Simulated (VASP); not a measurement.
## How U changes SiNi3

Wanted: how far the results for SiNi3 hang on the Hubbard correction. The start is a cell from a database of measured crystal structures.

Method: PBE, spin-polarised from a ferromagnetic start; plane waves and PAW (Ni, Si), in the first sound run; inputs show where later runs differ, in VASP 6.6.1.

The database entry behind the starting cell differs from later determinations by our own check (an axis about 0.9 % long against later determinations), so it need not match the best structure at ambient conditions.

### 1. Starting point

Symmetry: Pm-3m, No. 221, cubic system. The conventional cell has a = 3.542 Å, b = 3.542 Å, c = 3.542 Å, α = 90.00°, β = 90.00°, γ = 90.00°. Nearest to Ni lie 8 Ni at 2.50 Å and 4 Si at 2.50 Å. Nearest to Si lie 12 Ni at 2.50 Å. Farther neighbours are not listed.

Coordinates:

```cif
data_structure
_symmetry_space_group_name_H-M 'P 1'
_symmetry_Int_Tables_number 1
_cell_length_a 3.5420
_cell_length_b 3.5420
_cell_length_c 3.5420
_cell_angle_alpha 90.000
_cell_angle_beta 90.000
_cell_angle_gamma 90.000
_cell_volume 44.44
loop_
_atom_site_label
_atom_site_type_symbol
_atom_site_fract_x
_atom_site_fract_y
_atom_site_fract_z
_atom_site_occupancy
Ni1 Ni 0.50000 0.50000 0.00000 1
Ni2 Ni 0.50000 0.00000 0.50000 1
Ni3 Ni 0.00000 0.50000 0.50000 1
Si4 Si 0.00000 0.00000 0.00000 1
```

### 2. Series over U, start order fm, U 0

U penalises partly filled orbitals; repeating the run over U shows how far moments and gap depend on it.

Input file INCAR:

```
SYSTEM = SiNi3
PREC = Accurate
ENCUT = 350
EDIFF = 1E-06
NELM = 150
ISMEAR = 1
SIGMA = 0.1
LREAL = .FALSE.
ALGO = Normal
GGA = PE
NBANDS = 28
ISPIN = 2
MAGMOM = 1 1 1 0
LASPH = .TRUE.
LMAXMIX = 4
LORBIT = 11
LWAVE = .FALSE.
LCHARG = .FALSE.
AMIX = 0.2
BMIX = 1E-04
AMIX_MAG = 0.8
BMIX_MAG = 1E-04
NEDOS = 1200
```

Input file POSCAR:

```
SiNi3
1.0
    3.5420000000      0.0000000000      0.0000000000
    0.0000000000      3.5420000000      0.0000000000
    0.0000000000      0.0000000000      3.5420000000
Ni Si
3 1
Direct
    0.5000000000      0.5000000000      0.0000000000
    0.5000000000      0.0000000000      0.5000000000
    0.0000000000      0.5000000000      0.5000000000
    0.0000000000      0.0000000000      0.0000000000
```

Input file KPOINTS:

```
Automatic mesh
0
Gamma
5 5 5
0 0 0
```

The projector-augmented-wave data sets are Ni and Si (PBE family, release 64).

Launch:

```console
> mpirun -np 1 vasp_std
```

The log of the run:

```text
[banner, memory and clock lines left out]
running    1 mpi-ranks, on    1 nodes
 distrk:  each k-point on    1 cores,    1 groups
 distr:  one band on    1 cores,    1 groups

 POSCAR found type information on POSCAR NiSi
 POSCAR found :  2 types and       4 ions
 LDA part: xc-table for (Slater+PW92), standard interpolation
 POSCAR, INCAR and KPOINTS ok, starting setup
 FFT: planning ... GRIDC
 FFT: planning ... GRID_SOFT
 FFT: planning ... GRID
 WAVECAR not read
 entering main loop
       N       E                     dE             d eps       ncg     rms          rms(c)
DAV:   1     0.170455214665E+03    0.17046E+03   -0.11371E+04  1144   0.119E+03
DAV:   2    -0.175297720716E+02   -0.18798E+03   -0.17445E+03  1136   0.260E+02
DAV:   3    -0.269310808783E+02   -0.94013E+01   -0.90562E+01  1248   0.737E+01
DAV:   4    -0.270862186477E+02   -0.15514E+00   -0.15491E+00  1272   0.907E+00
DAV:   5    -0.270909811638E+02   -0.47625E-02   -0.47621E-02  1308   0.144E+00    0.197E+01
DAV:   6    -0.237611392685E+02    0.33298E+01   -0.83603E+00  1364   0.508E+01    0.890E+00
DAV:   7    -0.237605121159E+02    0.62715E-03   -0.54673E-01  1396   0.906E+00    0.637E+00
DAV:   8    -0.236727016376E+02    0.87810E-01   -0.16266E-01  1500   0.464E+00    0.240E+00
DAV:   9    -0.236738130025E+02   -0.11114E-02   -0.29732E-02  1440   0.198E+00    0.146E+00
DAV:  10    -0.236702400249E+02    0.35730E-02   -0.59515E-03  1280   0.853E-01    0.531E-01
DAV:  11    -0.236698309063E+02    0.40912E-03   -0.92532E-04  1456   0.387E-01    0.261E-01
DAV:  12    -0.236701584166E+02   -0.32751E-03   -0.49186E-04  1548   0.250E-01    0.162E-01
DAV:  13    -0.236703677741E+02   -0.20936E-03   -0.11351E-04  1436   0.143E-01    0.127E-01
DAV:  14    -0.236706135511E+02   -0.24578E-03   -0.57685E-04  1360   0.440E-01    0.408E-02
DAV:  15    -0.236707121372E+02   -0.98586E-04   -0.10991E-04  1272   0.862E-02    0.288E-02
DAV:  16    -0.236707271195E+02   -0.14982E-04   -0.47150E-06  1220   0.343E-02    0.208E-02
DAV:  17    -0.236707367408E+02   -0.96213E-05   -0.17258E-05  1360   0.712E-02    0.911E-03
DAV:  18    -0.236707404786E+02   -0.37378E-05   -0.45831E-06  1056   0.206E-02    0.540E-03
DAV:  19    -0.236707411961E+02   -0.71751E-06   -0.32110E-07   584   0.804E-03
   1 F= -.23670741E+02 E0= -.23670262E+02  d E =-.143816E-02  mag=    -0.0008
```

It took 19 s on 1 MPI rank of Intel Xeon 6975P-C (Granite Rapids), shared host; peak memory 0.14 GiB.

The logs omit lines about the potential files and the build; timing stands in the text.

Parts of OUTCAR (step 2):

```text
ion  position               nearest neighbor table
   1  0.500  0.500  0.000-   2 2.50   3 2.50   4 2.50   2 2.50   3 2.50   2 2.50   4 2.50   2 2.50
                             3 2.50   4 2.50   3 2.50   4 2.50
   2  0.500  0.000  0.500-   1 2.50   3 2.50   4 2.50   1 2.50   4 2.50   1 2.50   3 2.50   1 2.50
                             3 2.50   4 2.50   4 2.50   3 2.50
   3  0.000  0.500  0.500-   1 2.50   2 2.50   4 2.50   1 2.50   4 2.50   2 2.50   4 2.50   4 2.50
                             1 2.50   2 2.50   1 2.50   2 2.50
   4  0.000  0.000  0.000-   1 2.50   2 2.50   3 2.50   2 2.50   3 2.50   1 2.50   3 2.50   3 2.50
                             1 2.50   2 2.50   2 2.50   1 2.50

  LATTYP: Found a simple cubic cell.
 ALAT       =     3.5420000000

 Subroutine GETGRP returns: Found 48 space group operations
 (whereof 48 operations were pure point group operations)

The static configuration has the point symmetry O_h .

 Found     10 irreducible k-points:

   k-points           NKPTS =     10   k-points in BZ     NKDIM =     10   number of bands    NBANDS=     28

   dimension x,y,z NGX =    24 NGY =   24 NGZ =   24
   dimension x,y,z NGXF=    48 NGYF=   48 NGZF=   48

   ENCUT  =  350.0 eV  25.72 Ry    5.07 a.u.   5.40  5.40  5.40*2*pi/ulx,y,z

   NELECT =      34.0000    total number of electrons

 k-points in reciprocal lattice and weights: Automatic mesh
   0.00000000  0.00000000  0.00000000       0.008
   0.20000000  0.00000000  0.00000000       0.048
   0.40000000  0.00000000  0.00000000       0.048
   0.20000000  0.20000000  0.00000000       0.096
   0.40000000  0.20000000  0.00000000       0.192
   0.40000000  0.40000000  0.00000000       0.096
   0.20000000  0.20000000  0.20000000       0.064
   0.40000000  0.20000000  0.20000000       0.192
   0.40000000  0.40000000  0.20000000       0.192
   0.40000000  0.40000000  0.40000000       0.064

 average (electrostatic) potential at core
       1 -81.0953       2 -81.0953       3 -81.0953       4 -79.5590

 E-fermi :  10.1551

 spin component 1
 k-point     1 :       0.0000    0.0000    0.0000
  band No.  band energies     occupation
    ...
     12       9.3622      1.00000
     13       9.3622      1.00000
     14       9.5903      1.00000
     15       9.5903      1.00000
     16       9.9174      1.00198
     17      10.2135      0.08721
     18      10.2135      0.08721
     19      10.2135      0.08721
     20      14.7408      0.00000
     21      16.3941      0.00000
    ...

 k-point     2 :       0.2000    0.0000    0.0000
  band No.  band energies     occupation
    ...
     12       9.3956      1.00000
     13       9.3956      1.00000
     14       9.4813      1.00000
     15       9.5872      1.00000
     16       9.7452      1.00000
     17      10.2141      0.08451
     18      11.1155     -0.00000
     19      11.1155     -0.00000
     20      15.2341      0.00000
     21      16.3208      0.00000
    ...

 k-point     3 :       0.4000    0.0000    0.0000
  band No.  band energies     occupation
    ...
     12       9.0237      1.00000
     13       9.0237      1.00000
     14       9.0537      1.00000
     15       9.2319      1.00000
     16       9.6520      1.00000
     17      10.2148      0.08132
     18      13.0347      0.00000
     19      13.0347      0.00000
     20      15.2077      0.00000
     21      16.1629      0.00000
    ...

 k-point     4 :       0.2000    0.2000    0.0000
  band No.  band energies     occupation
    ...
     13       9.2836      1.00000
     14       9.3835      1.00000
     15       9.5680      1.00000
     16       9.7127      1.00000
     17       9.9966      1.02375
     18      10.7223     -0.00000
     19      11.9066     -0.00000
     20      15.7243      0.00000
     21      16.1180      0.00000
     22      18.0797      0.00000
    ...

 k-point     5 :       0.4000    0.2000    0.0000
  band No.  band energies     occupation
    ...
     13       9.0390      1.00000
     14       9.1690      1.00000
     15       9.4572      1.00000
     16       9.4810      1.00000
     17       9.8916      1.00062
     18      11.4931     -0.00000
     19      13.4845      0.00000
     20      13.5710      0.00000
     21      15.8182      0.00000
     22      16.7681      0.00000
    ...

 k-point     6 :       0.4000    0.4000    0.0000
  band No.  band energies     occupation
    ...
     13       8.9474      1.00000
     14       9.0342      1.00000
     15       9.1043      1.00000
     16       9.4157      1.00000
     17       9.4473      1.00000
     18      10.8144     -0.00000
     19      11.3677     -0.00000
     20      14.8439      0.00000
     21      16.2156      0.00000
     22      17.9783      0.00000
    ...

  Total       -1.7831475     -1.7831475     -1.7831475     -0.0000000     -0.0000000     -0.0000000
  in kB      -64.2912978    -64.2912978    -64.2912978     -0.0000000     -0.0000000     -0.0000000
  external PRESSURE =     -64.2912978 kB  Pullay stress =       0.0000000 kB

  energy-cutoff  :      350.00
  volume of cell :       44.44
      direct lattice vectors                 reciprocal lattice vectors
     3.542000000  0.000000000  0.000000000     0.282326369  0.000000000  0.000000000
     0.000000000  3.542000000  0.000000000     0.000000000  0.282326369  0.000000000
     0.000000000  0.000000000  3.542000000     0.000000000  0.000000000  0.282326369

 POSITION                                       TOTAL-FORCE (eV/Angst)
 -----------------------------------------------------------------------------------
      1.77100      1.77100      0.00000         0.000000      0.000000      0.000000
      1.77100      0.00000      1.77100         0.000000      0.000000      0.000000
      0.00000      1.77100      1.77100         0.000000      0.000000      0.000000
      0.00000      0.00000      0.00000         0.000000      0.000000      0.000000
 -----------------------------------------------------------------------------------
    total drift:                                0.000000     -0.000000     -0.000000

  FREE ENERGIE OF THE ION-ELECTRON SYSTEM (eV)
  ---------------------------------------------------
  free  energy   TOTEN  =       -23.6707411961 eV

  energy  without entropy=      -23.6693030410  energy(sigma->0) =      -23.67026181

 total charge
# of ion       s       p       d       tot
------------------------------------------
    1        0.472   0.541   8.381   9.394
    2        0.472   0.541   8.381   9.394
    3        0.472   0.541   8.381   9.394
    4        0.730   0.805   0.000   1.535
--------------------------------------------------
tot          2.146   2.429  25.142  29.716

 magnetization (x)
# of ion       s       p       d       tot
------------------------------------------
    1        0.000   0.000  -0.001  -0.001
    2        0.000   0.000  -0.001  -0.001
    3        0.000   0.000  -0.001  -0.001
    4        0.000   0.000   0.000   0.000
--------------------------------------------------
tot          0.000   0.000  -0.004  -0.004

[... 6 further parts left out ...]
```

The k-mesh is coarse for a metal.

This step gave:

```yaml
electronic_cycles: 19
electrons: 34
free_energy_toten: -23.67 eV
energy_at_zero_smearing: -23.67 eV
fermi_energy: 10.16 eV
moment_of_the_cell_from_the_last_line_of_the_log: 0 μB
labelled_metallic_from_the_levels_on_this_mesh: yes
```

Spin moment in the PAW sphere by atom:

```csv
atom,spin moment in the PAW sphere (μB)
Ni1,-0.0010
Ni2,-0.0010
Ni3,-0.0010
Si4,0.0000
```

Energy at zero smearing: -23.67026 eV.

The run ends at a pressure of -6.43 GPa.

### 3. Series over U, start order AFM, U 0

This step: PBE, spin-polarised from a ferrimagnetic start; plane waves and PAW (Ni, Si) (VASP 6.6.1).

INCAR: that of step 2 with these lines changed.

```diff
@@ -12,3 +12,3 @@
 ISPIN = 2
-MAGMOM = 1 1 1 0
+MAGMOM = 1 -1 1 0
 LASPH = .TRUE.
```

POSCAR is that of step 2.

KPOINTS is that of step 2.

Launch:

```console
> mpirun -np 1 vasp_std
```

The log of the run:

```text
[... set-up lines as in an earlier step ...]
 entering main loop
       N       E                     dE             d eps       ncg     rms          rms(c)
DAV:   1     0.164989159827E+03    0.16499E+03   -0.11327E+04  2064   0.118E+03
DAV:   2    -0.178327396813E+02   -0.18282E+03   -0.16996E+03  2024   0.257E+02
DAV:   3    -0.269426541114E+02   -0.91099E+01   -0.87521E+01  2256   0.724E+01
DAV:   4    -0.270943507150E+02   -0.15170E+00   -0.15143E+00  2260   0.888E+00
DAV:   5    -0.270987870352E+02   -0.44363E-02   -0.44359E-02  2316   0.140E+00    0.198E+01
DAV:   6    -0.238245101097E+02    0.32743E+01   -0.85336E+00  2464   0.507E+01    0.872E+00
DAV:   7    -0.238782802580E+02   -0.53770E-01   -0.83020E-01  2768   0.241E+01    0.766E+00
DAV:   8    -0.237528112935E+02    0.12547E+00   -0.35198E-01  2648   0.179E+01    0.550E+00
DAV:   9    -0.236758318305E+02    0.76979E-01   -0.14140E-01  2864   0.746E+00    0.213E+00
DAV:  10    -0.236725437075E+02    0.32881E-02   -0.26130E-02  2604   0.217E+00    0.116E+00
DAV:  11    -0.236711812714E+02    0.13624E-02   -0.83910E-03  2460   0.195E+00    0.455E-01
DAV:  12    -0.236706942646E+02    0.48701E-03   -0.13903E-03  2968   0.732E-01    0.140E-01
DAV:  13    -0.236707255663E+02   -0.31302E-04   -0.26518E-04  2284   0.169E-01    0.973E-02
DAV:  14    -0.236707409934E+02   -0.15427E-04   -0.36490E-05  2836   0.882E-02    0.410E-02
DAV:  15    -0.236707405534E+02    0.44007E-06   -0.83067E-06  2436   0.495E-02
   1 F= -.23670741E+02 E0= -.23670259E+02  d E =-.144558E-02  mag=     0.0039
```

Elapsed: 21 s, on 1 MPI rank; peak memory 0.15 GiB.

Parts of OUTCAR (step 3):

```text
The static configuration has the point symmetry O_h .

 Found     18 irreducible k-points:

   k-points           NKPTS =     18   k-points in BZ     NKDIM =     18   number of bands    NBANDS=     28

   NELECT =      34.0000    total number of electrons

 E-fermi :  10.1551

 spin component 1
 k-point     1 :       0.0000    0.0000    0.0000
  band No.  band energies     occupation
    ...
     12       9.3627      1.00000
     13       9.3630      1.00000
     14       9.5891      1.00000
     15       9.5893      1.00000
     16       9.9155      1.00183
     17      10.2099      0.10426
     18      10.2112      0.09822
     19      10.2112      0.09822
     20      14.7409      0.00000
     21      16.3936      0.00000
    ...

 k-point     2 :       0.2000    0.0000    0.0000
  band No.  band energies     occupation
    ...
     12       9.3935      1.00000
     13       9.3941      1.00000
     14       9.4804      1.00000
     15       9.5861      1.00000
     16       9.7434      1.00000
     17      10.2117      0.09538
     18      11.1144     -0.00000
     19      11.1150     -0.00000
     20      15.2341      0.00000
     21      16.3204      0.00000
    ...

 k-point     3 :       0.0000    0.2000    0.0000
  band No.  band energies     occupation
    ...
     12       9.3941      1.00000
     13       9.3941      1.00000
     14       9.4803      1.00000
     15       9.5861      1.00000
     16       9.7434      1.00000
     17      10.2105      0.10136
     18      11.1149     -0.00000
     19      11.1149     -0.00000
     20      15.2341      0.00000
     21      16.3203      0.00000
    ...

 k-point     4 :       0.4000    0.0000    0.0000
  band No.  band energies     occupation
    ...
     12       9.0213      1.00000
     13       9.0218      1.00000
     14       9.0528      1.00000
     15       9.2304      1.00000
     16       9.6508      1.00000
     17      10.2124      0.09203
     18      13.0344      0.00000
     19      13.0347      0.00000
     20      15.2082      0.00000
     21      16.1627      0.00000
    ...

  Total       -1.8026208     -1.8039596     -1.8026208      0.0000000     -0.0000000      0.0000000
  in kB      -64.9934037    -65.0416738    -64.9934037      0.0000000     -0.0000000      0.0000000
  external PRESSURE =     -65.0094937 kB  Pullay stress =       0.0000000 kB

  FREE ENERGIE OF THE ION-ELECTRON SYSTEM (eV)
  ---------------------------------------------------
  free  energy   TOTEN  =       -23.6707405534 eV

  energy  without entropy=      -23.6692949755  energy(sigma->0) =      -23.67025869

 magnetization (x)
# of ion       s       p       d       tot
------------------------------------------
    1       -0.000  -0.000   0.002   0.002
    2       -0.000  -0.000   0.001   0.001
    3       -0.000  -0.000   0.002   0.002
    4        0.000   0.000   0.000   0.000
--------------------------------------------------
tot         -0.000  -0.000   0.005   0.004

[... 8 parts as in an earlier step ...]

[... 10 further parts left out ...]
```

Numbers from this step:

| Item | Value |
| --- | --- |
| electronic cycles | 15 |
| DOS at the Fermi level | 3.139 states/eV/cell |

The density of states has structure finer than the step of the table below, so its rows give means over 0.5 eV, whole bins alone (the curve runs from -12.0 to 7.93 eV). Peaks (eV: height): total -2.76: 12.7, -2.27: 11.6, -1.21: 17.0, -0.72: 14.8; Ni s -6.60: 0.856, -6.27: 0.706, -5.62: 0.756, 5.64: 1.35; Ni p 3.36: 1.44, 5.64: 0.951, 6.05: 1.01, 6.62: 1.07; Ni d -2.76: 10.8, -2.27: 9.83, -1.21: 15.9, -0.72: 12.8; Si s -9.62: 0.806, -9.29: 0.879, -8.48: 0.984, 5.64: 0.534.

Means over bins of 0.082 eV. The density of states by energy, zero at the Fermi level; means over each step; values in states/eV/cell:

```csv
energy (eV),total,Ni s,Ni p,Ni d,Si s,Si p
-11.5,0.0709,0.0222,7.0e-4,7.9e-4,0.0155,1.2e-4
-11.0,0.392,0.117,0.0124,0.00539,0.0922,0.00215
-10.5,0.467,0.126,0.0235,0.00830,0.113,0.00413
-10.0,0.320,0.0616,0.0262,0.00610,0.0809,0.00214
-9.5,1.37,0.226,0.139,0.0477,0.384,0.0137
-9.0,0.404,0.0486,0.0423,0.0191,0.112,0.00399
-8.5,1.11,0.0726,0.127,0.111,0.361,0.00934
-8.0,0.291,0.00368,0.0136,0.0689,0.0968,7.5e-4
-7.5,8.9e-5,0,0,0,0,0
-7.0,0.227,0.0712,0.0167,0.0181,0.00654,0.0203
-6.5,1.16,0.346,0.108,0.127,0.0329,0.117
-6.0,0.913,0.227,0.0937,0.139,0.0264,0.0977
-5.5,1.81,0.373,0.190,0.386,0.0239,0.212
-5.0,1.09,0.188,0.0957,0.388,0.0389,0.0791
-4.5,2.68,0.279,0.220,1.19,0.0338,0.251
-4.0,2.32,0.102,0.196,1.22,0.00540,0.202
-3.5,6.64,0.222,0.455,4.52,6.6e-4,0.309
-3.0,5.47,0.103,0.189,4.53,0.00141,0.0591
-2.5,6.04,0.0606,0.303,5.10,0.00148,0.0456
-2.0,7.22,0.0377,0.282,6.26,0.00516,0.0865
-1.5,7.11,0.0393,0.170,6.45,0.00692,0.0322
-1.0,12.5,0.100,0.264,11.5,0.0171,0.0398
-0.5,7.00,0.0698,0.298,6.17,0.0637,0.0317
0.0,2.81,0.00560,0.0292,2.68,0.00726,0.0158
0.5,1.58,0.0316,0.0617,1.29,1.2e-6,0.0752
1.0,2.03,0.0614,0.231,1.24,0.00508,0.171
1.5,2.73,0.0963,0.291,1.53,0.0981,0.248
2.0,0.276,1.2e-4,0.0391,0.115,0.0112,0.0383
2.5,0.727,0.0464,0.0418,0.325,0.0917,0.0695
3.0,0.707,0.0230,0.109,0.230,0.0212,0.107
3.5,2.24,0.122,0.416,0.731,0.0648,0.299
4.0,0.523,0.173,0.0149,0.216,0,0.00179
4.5,0.933,0.142,0.123,0.287,0.00919,0.0983
5.0,0.813,0.188,0.0666,0.176,0.108,0.0246
5.5,2.87,0.533,0.423,0.743,0.171,0.0809
6.0,1.92,0.175,0.442,0.395,0.120,0.0833
6.5,0.874,0.0111,0.293,0.185,0.00101,0.0444
7.0,0.596,0.0797,0.144,0.116,0,0.0223
7.5,0.399,0.0360,0.0373,0.110,0.00158,0.0743
```

Energy at zero smearing: -23.67026 eV.

[end of part 1 of 3]

[Lines on the potential files, build, host, timing and source positions are cut from VASP's logs without a mark.]

[Logs are printed without paths, hosts, clocks, repeated set-up lines and the standing remarks that a program may print on its own settings, such as how far it seeks lower states.]

[Hosts, paths, dates, database ids (printed as entryN), source tags and the programs' standing remarks are cut or masked in the printed files.]

[In band tables of VASP the shares of atoms and orbitals are scaled to a sum of 1 inside the atoms' spheres.]

[Runs that stopped without an error message from VASP are left out.]
